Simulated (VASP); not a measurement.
Method: r2SCAN meta-GGA, VASP's PBE PAW potentials (set 64) (plane waves; VASP 6.6.1).

VASP ran on this input.

**KPOINTS**
```
Automatic mesh
0
Gamma
14 14 14
0 0 0
```

### INCAR
```
LMIXTAU = .TRUE.
ALGO = Normal   ! blocked Davidson
SIGMA = 0.1
METAGGA = R2SCAN
ISIF = 2   ! forces and stress, cell fixed
IBRION = 2   ! conjugate gradients
ENCUT = 400   ! plane-wave cut-off (eV)
EDIFFG = -0.03   ! ionic stop
NSW = 20   ! most ionic steps
SYSTEM = Na
LWAVE = .FALSE.
EDIFF = 1E-5   ! SCF stop (eV)
LCHARG = .FALSE.
ISMEAR = 1
LASPH = .TRUE.   ! aspherical one-centre terms
NELM = 100   ! most electronic steps
PREC = Normal
LREAL = .FALSE.
NELMIN = 4
```

### POSCAR
```
Na
1
   -2.1183030620     2.1183030620     2.1183030620
    2.1183030620    -2.1183030620     2.1183030620
    2.1183030620     2.1183030620    -2.1183030620
Na
1
Direct
  0.0000000000   0.0000000000   0.0000000000
```

POTCAR, in this order: Na_pv (PBE.64 set). Program: vasp_std.

Output of the run:

### OSZICAR
```
       N       E                     dE             d eps       ncg     rms          rms(c)
DAV:   1     0.155305993591E+02    0.15531E+02   -0.36990E+03  1484   0.701E+02
DAV:   2    -0.365413080964E+01   -0.19185E+02   -0.19180E+02  1505   0.137E+02
DAV:   3    -0.401718781647E+01   -0.36306E+00   -0.36306E+00  1946   0.267E+01
DAV:   4    -0.402107367947E+01   -0.38859E-02   -0.38859E-02  1813   0.234E+00
DAV:   5    -0.402112693517E+01   -0.53256E-04   -0.53256E-04  1855   0.225E-01    0.197E-01
DAV:   6    -0.339225688137E+01    0.62887E+00   -0.12624E-01  1456   0.726E+00    0.328E-01
DAV:   7    -0.352675165589E+01   -0.13449E+00   -0.12023E-01  1505   0.354E+00    0.260E-01
DAV:   8    -0.352818097171E+01   -0.14293E-02   -0.16492E-03  1680   0.447E-01    0.232E-01
DAV:   9    -0.357816687220E+01   -0.49986E-01   -0.32937E-02  1456   0.338E+00    0.114E-01
DAV:  10    -0.356725204328E+01    0.10915E-01   -0.42466E-03  1456   0.114E+00    0.483E-02
DAV:  11    -0.357827249765E+01   -0.11020E-01   -0.44952E-03  1484   0.114E+00    0.212E-02
DAV:  12    -0.355956898943E+01    0.18704E-01   -0.49041E-03  1456   0.914E-01    0.194E-02
DAV:  13    -0.355952177429E+01    0.47215E-04   -0.36239E-05  1897   0.868E-02    0.194E-02
DAV:  14    -0.355952756999E+01   -0.57957E-05   -0.38765E-06  1484   0.340E-02
   1 F= -.35595276E+01 E0= -.35592956E+01  d E =-.355953E+01
```

**OUTCAR**
```
------------------------ aborting loop because EDIFF is reached ----------------------------------------
  FORCE on cell =-STRESS in cart. coord.  units (eV):
  Direction    XX          YY          ZZ          XY          YZ          ZX
  --------------------------------------------------------------------------------------
  Total        0.0849396      0.0849396      0.0849396      0.0000000      0.0000000     -0.0000000
  in kB        3.5792869      3.5792869      3.5792869      0.0000000      0.0000000     -0.0000000
  external PRESSURE =       3.5792869 kB  Pullay stress =       0.0000000 kB
  volume of cell :       38.02
      direct lattice vectors                 reciprocal lattice vectors
    -2.118303062  2.118303062  2.118303062     0.000000000  0.236037991  0.236037991
     2.118303062 -2.118303062  2.118303062     0.236037991  0.000000000  0.236037991
     2.118303062  2.118303062 -2.118303062     0.236037991  0.236037991  0.000000000
 POSITION                                       TOTAL-FORCE (eV/Angst)
 -----------------------------------------------------------------------------------
      0.00000      0.00000      0.00000         0.000000     -0.000000      0.000000
 -----------------------------------------------------------------------------------
    total drift:                               -0.000000     -0.000000      0.000000
  FREE ENERGIE OF THE ION-ELECTRON SYSTEM (eV)
  ---------------------------------------------------
  free  energy   TOTEN  =        -3.5595275700 eV

  energy  without entropy=       -3.5588316075  energy(sigma->0) =       -3.55929558

 reached required accuracy - stopping structural energy minimisation
```
(Selected blocks of OUTCAR.)

The compound is Na in the bcc structure. The cell was held fixed and isn't at equilibrium for these settings: a pressure of about 3.6 kB remains.
